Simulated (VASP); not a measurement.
# LaHg (Fm-3m) in VASP: a series of runs, part 2 of 2

VASP 6.6.1. Earlier steps stand in the parts before.

## Step 3: Relaxation of cell and atoms, PBE (species swapped into the YAs type (Fm-3m, No. 225))

The input, INCAR:

```
SYSTEM = LaHg
PREC = Accurate ; ENCUT = 600
EDIFF = 1E-6 ; ISMEAR = 0
SIGMA = 0.1 ; LREAL = .False.
LASPH = .True. ; NELM = 100
ALGO = Normal ; ISIF = 3
LWAVE = .False. ; LCHARG = .False.
GGA = PE ; IBRION = 2
NSW = 90 ; EDIFFG = -0.04
```

The input, KPOINTS:

```
regular mesh
0
Gamma
  6 6 6
  0 0 0
```

The input, POSCAR:

```
LaHg
1.0
    0.0000000000      3.0898224200      3.0898224200
    3.0898224200      0.0000000000      3.0898224200
    3.0898224200      3.0898224200      0.0000000000
La Hg
1 1
Direct
    0.0000000000      0.0000000000      0.0000000000
    0.5000000000      0.5000000000      0.5000000000
```

Potentials or basis: VASP PAW PBE potentials, release 64 (La, Hg).

On the command line:

```console
> cat potpaw_PBE.64/La/POTCAR potpaw_PBE.64/Hg/POTCAR > POTCAR
> mpirun -np 1 vasp_std > vasp.out
```

OUTCAR:

```text
SYSTEM = LaHg
   PREC = Accurate
   ENCUT = 600
   EDIFF = 1E-6
   ISMEAR = 0
   LREAL = .False.
   LASPH = .True.
   NELM = 100
   ISIF = 3
   GGA = PE
   IBRION = 2
   NSW = 90
   EDIFFG = -0.04

 ion  position               nearest neighbor table
   1  0.000  0.000  0.000-   2 3.09   2 3.09   2 3.09   2 3.09   2 3.09   2 3.09
   2  0.500  0.500  0.500-   1 3.09   1 3.09   1 3.09   1 3.09   1 3.09   1 3.09

  LATTYP: Found a face centered cubic cell.
 ALAT       =     6.1796448400

  Lattice vectors:

 A1 = (   0.0000000000,   3.0898224200,   3.0898224200)
 A2 = (   3.0898224200,   0.0000000000,   3.0898224200)
 A3 = (   3.0898224200,   3.0898224200,   0.0000000000)

Analysis of symmetry for initial positions (statically):
=====================================================================
 Subroutine PRICEL returns:
 Original cell was already a primitive cell.

 Routine SETGRP: Setting up the symmetry group for a
 face centered cubic supercell.

 Subroutine GETGRP returns: Found 48 space group operations
 (whereof 48 operations were pure point group operations)
 out of a pool of 48 trial point group operations.

The static configuration has the point symmetry O_h .

Analysis of symmetry for dynamics (positions and initial velocities):
=====================================================================
 Subroutine PRICEL returns:
 Original cell was already a primitive cell.

 Routine SETGRP: Setting up the symmetry group for a
 face centered cubic supercell.

 Subroutine GETGRP returns: Found 48 space group operations
 (whereof 48 operations were pure point group operations)
 out of a pool of 48 trial point group operations.

The dynamic configuration has the point symmetry O_h .

 Subroutine INISYM returns: Found 48 space group operations
 (whereof 48 operations are pure point group operations),
 and found     1 'primitive' translations

----------------------------------------------------------------------------------------

                                     Primitive cell

  volume of cell :      58.9971

  direct lattice vectors                    reciprocal lattice vectors
     0.000000000  3.089822420  3.089822420    -0.161821598  0.161821598  0.161821598
     3.089822420  0.000000000  3.089822420     0.161821598 -0.161821598  0.161821598
     3.089822420  3.089822420  0.000000000     0.161821598  0.161821598 -0.161821598

  length of vectors
     4.369668772  4.369668772  4.369668772     0.280283229  0.280283229  0.280283229

  position of ions in fractional coordinates (direct lattice)
     0.000000000  0.000000000  0.000000000
     0.500000000  0.500000000  0.500000000

  ion indices of the primitive-cell ions
   primitive index   ion index
                 1           1
                 2           2

----------------------------------------------------------------------------------------

 KPOINTS: regular mesh

Automatic generation of k-mesh.
 Grid dimensions read from file:
 generate k-points for:    6    6    6

 Generating k-lattice:

  Cartesian coordinates                     Fractional coordinates (reciprocal lattice)
    -0.026970266  0.026970266  0.026970266     0.166666667  0.000000000  0.000000000
     0.026970266 -0.026970266  0.026970266     0.000000000  0.166666667  0.000000000
     0.026970266  0.026970266 -0.026970266     0.000000000  0.000000000  0.166666667

  Length of vectors
     0.046713871  0.046713871  0.046713871

  Shift w.r.t. Gamma in fractional coordinates (k-lattice)
     0.000000000  0.000000000  0.000000000

 Subroutine IBZKPT returns following result:
 ===========================================

 Found     16 irreducible k-points:

 Following reciprocal coordinates:
            Coordinates               Weight
  0.000000  0.000000  0.000000      1.000000
  0.166667  0.000000  0.000000      8.000000
  0.333333  0.000000  0.000000      8.000000
  0.500000  0.000000  0.000000      4.000000
  0.166667  0.166667  0.000000      6.000000
  0.333333  0.166667  0.000000     24.000000
[... 8 lines left out ...]
 -0.333333  0.333333  0.166667     24.000000
 -0.333333  0.500000  0.166667     12.000000
   k-points           NKPTS =     16   k-points in BZ     NKDIM =     16   number of bands    NBANDS=     15
   number of dos      NEDOS =    301   number of ions     NIONS =      2
   total plane-waves  NPLWV =  46656
   dimension x,y,z NGX =    36 NGY =   36 NGZ =   36
   dimension x,y,z NGXF=    72 NGYF=   72 NGZF=   72
   ions per type =               1   1
   NGX,Y,Z   is equivalent  to a cutoff of  13.70, 13.70, 13.70 a.u.
   NGXF,Y,Z  is equivalent  to a cutoff of  27.39, 27.39, 27.39 a.u.
 SYSTEM =  LaHg
   PREC   = accura    normal or accurate (medium, high low for compatibility)
   ISTART =      0    job   : 0-new  1-cont  2-samecut
   ICHARG =      2    charge: 1-file 2-atom 10-const
   ISPIN  =      1    spin polarized calculation?
   LNONCOLLINEAR =      F non collinear calculations
   LSORBIT =      F    spin-orbit coupling
   LASPH  =      T    aspherical Exc in radial PAW
   ENCUT  =  600.0 eV  44.10 Ry    6.64 a.u.   8.73  8.73  8.73*2*pi/ulx,y,z
   NELM   =    100;   NELMIN=  2; NELMDL= -5     # of ELM steps
   EDIFF  = 0.1E-05   stopping-criterion for ELM
   LREAL  =      F    real-space projection
   EDIFFG = -.4E-01   stopping-criterion for IOM
   NSW    =     90    number of steps for IOM
   IBRION =      2    ionic relax: 0-MD 1-quasi-New 2-CG
   NFREE  =      1    steps in history (QN), initial steepest desc. (CG)
   ISIF   =      3    stress and relaxation
   ISYM   =      2    0-nonsym 1-usesym 2-fastsym
   POTIM  = 0.5000    time-step for ionic-motion
   TEBEG  =    0.0;   TEEND  =   0.0 temperature during run
   PSTRESS=    0.0 pullay stress
   NELECT =      23.0000    total number of electrons
   NUPDOWN=      -1.0000    fix difference up-down
   EMIN   =  10.00;   EMAX   =-10.00  energy-range for DOS
   EFERMI =   0.00;   METHOD = LEGACY
   ISMEAR =     0;   SIGMA  =   0.10  broadening in eV -4-tet -1-fermi 0-gaus
   EFERMI_NEDOS =   21; number of points for ismear=-14 and -15
   IALGO  =     38    algorithm
   IMIX   =      4    mixing-type and parameters
     AMIX     =   0.40;   BMIX     =  1.00
     AMIX_MAG =   1.60;   BMIX_MAG =  1.00
  volume/ion in A,a.u.               =      29.50       199.07
  Fermi-wavevector in a.u.,A,eV,Ry     =   1.195934  2.259988 19.459847  1.430258
  Thomas-Fermi vector in A             =   2.331887
   LORBIT       =      0    0 simple, 1 ext, 2 COOP (PROOUT), +10 PAW based schemes
   GGA     = PE    functional components
   LHFCALC =     F    Hartree Fock is set to
   AEXX    =    0.0000 exact exchange contribution
   IVDW    =     0    specifies the selected vdW correction
   LEPSILON=     F    determine dielectric tensor
   LRPA    =     F    only Hartree local field effects (RPA)
 conjugate gradient relaxation of ions
 non-spin polarized calculation
 Gauss-broadening in eV      SIGMA  =   0.10
  energy-cutoff  :      600.00
  volume of cell :       59.00
 maximum number of plane-waves:      1989
   NGX = 17   NGY = 17   NGZ = 17

--------------------------------------- Ionic step        1  -------------------------------------------

 number of electron      23.0000000 magnetization

 Free energy of the ion-electron system (eV)
  ---------------------------------------------------
  ext. energy  EPLUGINS =         0.00000000
  ---------------------------------------------------
  free energy    TOTEN  =        -5.31444051 eV

  energy without entropy =       -5.28696144  energy(sigma->0) =       -5.30070097

 E-fermi :   6.3140     XC(G=0): -10.1391

 val. band max:        6.2955970529   @ k =  -0.3333   0.5000   0.1667
 cond. band min:       6.3297417001   @ k =   0.5000   0.3333   0.1667
 fundamental gap:      0.0341446472
 Fermi energy:         6.3140289308

 k-point     1 :       0.0000    0.0000    0.0000
  band No.  band energies     occupation
      1     -26.6163      2.00000
      2     -10.1984      2.00000
      3     -10.1984      2.00000
      4     -10.1984      2.00000
      5      -1.7710      2.00000
      6      -1.7710      2.00000
      7      -1.5294      2.00000
      8      -1.5294      2.00000
      9      -1.5294      2.00000
     10      -0.4911      2.00000
     11       7.6786      0.00000
     12       7.6786      0.00000
[... 635 lines left out ...]
  energy  without entropy=       -5.4817058701  energy(sigma->0) =       -5.49750024

--------------------------------------- Ionic step        3  -------------------------------------------

 number of electron      23.0000001 magnetization

 Free energy of the ion-electron system (eV)
  ---------------------------------------------------
  ext. energy  EPLUGINS =         0.00000000
  ---------------------------------------------------
  free energy    TOTEN  =        -5.57389606 eV

  energy without entropy =       -5.54411220  energy(sigma->0) =       -5.55900413

 E-fermi :   5.0007     XC(G=0):  -9.4405

 val. band max:        4.9859429202   @ k =  -0.3333   0.1667   0.0000
 cond. band min:       5.0104628937   @ k =   0.5000   0.3333   0.1667
 fundamental gap:      0.0245199735
 Fermi energy:         5.0007419347

 k-point     1 :       0.0000    0.0000    0.0000
  band No.  band energies     occupation
      1     -28.3770      2.00000
      2     -11.9344      2.00000
      3     -11.9344      2.00000
      4     -11.9344      2.00000
      5      -2.5829      2.00000
      6      -2.5829      2.00000
      7      -2.3872      2.00000
      8      -2.3872      2.00000
      9      -2.3872      2.00000
     10      -1.3282      2.00000
     11       6.0089      0.00000
     12       6.0089      0.00000
[... 300 lines left out ...]
  FREE ENERGIE OF THE ION-ELECTRON SYSTEM (eV)
  ---------------------------------------------------
  free  energy   TOTEN  =        -5.5738960649 eV

  energy  without entropy=       -5.5441121974  energy(sigma->0) =       -5.55900413

 reached required accuracy - stopping structural energy minimisation
```

OSZICAR:

```text
N       E                     dE             d eps       ncg     rms          rms(c)
DAV:   1     0.220238271524E+03    0.22024E+03   -0.10003E+04   488   0.245E+03
DAV:   2     0.308856355116E+02   -0.18935E+03   -0.18665E+03   664   0.302E+02
DAV:   3    -0.419258996916E+01   -0.35078E+02   -0.34662E+02   809   0.153E+02
[... 33 lines left out ...]
DAV:   5    -0.557339775030E+01    0.10802E-03   -0.15615E-02   711   0.101E+00    0.295E-01
DAV:   6    -0.557379796343E+01   -0.40021E-03   -0.18384E-03   813   0.439E-01    0.553E-02
DAV:   7    -0.557389095114E+01   -0.92988E-04   -0.46766E-04   861   0.172E-01    0.391E-02
DAV:   8    -0.557389562360E+01   -0.46725E-05   -0.10467E-04   750   0.106E-01    0.346E-03
DAV:   9    -0.557389606489E+01   -0.44129E-06   -0.99818E-06   776   0.271E-02
   3 F= -.55738961E+01 E0= -.55590041E+01  d E =-.259456E+00
```

Wall time 59 s (1 thread of Intel Xeon Platinum 8375C at 2.90GHz (Ice Lake), shared host); peak memory 0.22 GiB.

Results:

- Free energy: -5.5739 eV
- Relaxed volume: 34.53 Å³/atom
- Relaxed cell: a = 4.605 Å, b = 4.605 Å, c = 4.605 Å, α = 60.00°, β = 60.00°, γ = 60.00°
- Space group after relaxing (to 0.05 Å): Fm-3m (No. 225)
- Energy gained by relaxing: 129.7 meV/atom
- Ionic steps: 3
- Pressure after relaxing: 0.0 GPa
- Band gap on the k mesh: none (metal or under the smearing width)

The path:
```csv
step,energy change (eV),largest force (eV/Å),pressure (GPa),volume (Å³)
1,0.0000,0.0000,9.46,59.00
2,-0.1989,0.0000,-2.99,75.15
3,-0.2595,0.0000,0.03,69.07
```

Final structure:
```
La Hg
1.0
     0.00000    3.25647    3.25647
     3.25647    0.00000    3.25647
     3.25647    3.25647    0.00000
La Hg
1 1
Direct
  0.00000 0.00000 0.00000
  0.50000 0.50000 0.50000
```

Caveat: the volume moved by over 15 % at a fixed basis, so the end points are rough. The run has no spin-orbit coupling, so splittings on Hg, La are missing.
